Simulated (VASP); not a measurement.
Data:

```
W
1.0
    0.00000     2.03000     2.03000
    2.03000     0.00000     2.03000
    2.03000     2.03000     0.00000
W
1
Direct
  0.00000   0.00000   0.00000
```

Method: r2SCAN meta-GGA, VASP's PBE PAW potentials (set 64) (plane waves; VASP). Run with 400 eV cut-off, 14×14×14 Γ-centred mesh, first-order Methfessel-Paxton smearing of 0.10 eV, potentials W_sv.

Energy and stress use the plane-wave basis of the starting cell.

Question: The ions, cell shape and volume are relaxed. Which structure does the run end with?

Answer: 
```
W
1.0
    0.00000     2.01109     2.01109
    2.01109     0.00000     2.01109
    2.01109     2.01109     0.00000
W
1
Direct
  0.00000   0.00000   0.00000
```
Space group Fm-3m (225), at a tolerance of 0.03 Å.

Question: How do energy and volume change from the first to the last step?

Answer: The energy (σ→0) changes by -11.7 meV/atom and the volume by -2.8 %, in 4 ionic steps.

The structure comes from a measured W entry (Fm-3m) of the Crystallography Open Database, whose conditions weren't checked. It is fcc tungsten, not the stable bcc phase. This run relaxes it within the fcc structure. Symmetry was kept, so distortions that lower it aren't found.
